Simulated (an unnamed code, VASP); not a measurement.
WC6O6 in VASP and in the unnamed code

```
W C O
1.0
    15.00000    0.00000    0.00000
     0.00000   15.00000    0.00000
     0.00000    0.00000   15.00000
W C O
1 6 6
Direct
  0.50000 0.50000 0.50000
  0.63665 0.50000 0.50000
  0.36335 0.50000 0.50000
  0.50000 0.63665 0.50000
  0.50000 0.36335 0.50000
  0.50000 0.50000 0.63665
  0.50000 0.50000 0.36335
  0.71283 0.50000 0.50000
  0.28717 0.50000 0.50000
  0.50000 0.71283 0.50000
  0.50000 0.28717 0.50000
  0.50000 0.50000 0.71283
  0.50000 0.50000 0.28717
```

Alike in both runs: functional r2SCAN; dispersion D4; k mesh 1 × 1 × 1; occupations gaussian, width 0.05 eV; no spin polarisation.

The unnamed code relaxed the structure, and its values are those at the end. VASP's run is a single point on that final structure, the one shown.

|  | VASP | unnamed code |
| --- | --- | --- |
| version | VASP 6.6.1 | unnamed code |
| potentials or method | VASP PAW PBE potentials, release 64 (W_sv, C, O) | scalar-relativistic, plane waves, PAW |
| plane-wave cutoff (eV) | 520 | 500 |
| valence electrons in the cell | 74 | 74 |

```csv
,VASP,unnamed code,unnamed code less VASP
gap on the k mesh at the Fermi level (eV),3.84,3.85,+0.005
least direct gap on the mesh (eV),3.84,3.85,+0.005
rms of the force components (eV/Å),0.538,0.005,-0.5338
dispersion energy (meV/atom),-11.3,-11.3,-0.01
```

One of these differences is far larger than is usual between the two programs; its cause wasn't traced. The functional is the same, so the differences come from potentials, cutoffs and numerics. The unnamed code warned: «xc_potential_rough_in_thin_density».

Caveats: the standard files for N, O and F lose accuracy on very short bonds; the PAW data sets were made with another functional, which shifts forces and pressure a little (VASP); spin-orbit coupling is left out, which moves the levels of the heavy elements. r2SCAN opens gaps a little over a GGA but as a rule still falls short of measured ones.

Cost of the runs:

- unnamed code: 41 s of wall time on 8 threads of an Intel Xeon Platinum 8488C (Sapphire Rapids), started by `dft run input.yaml --threads 8 --pin off --max-ram 24576MiB --backend cpu --events-out ev --progress --plain --runs-dir out`.

Each time is that of a single run on a host shared with other jobs, which can slow it. The unnamed code's time covers its whole relaxation, of 4 steps. The unnamed code was a development build. These times show the scale of the cost.
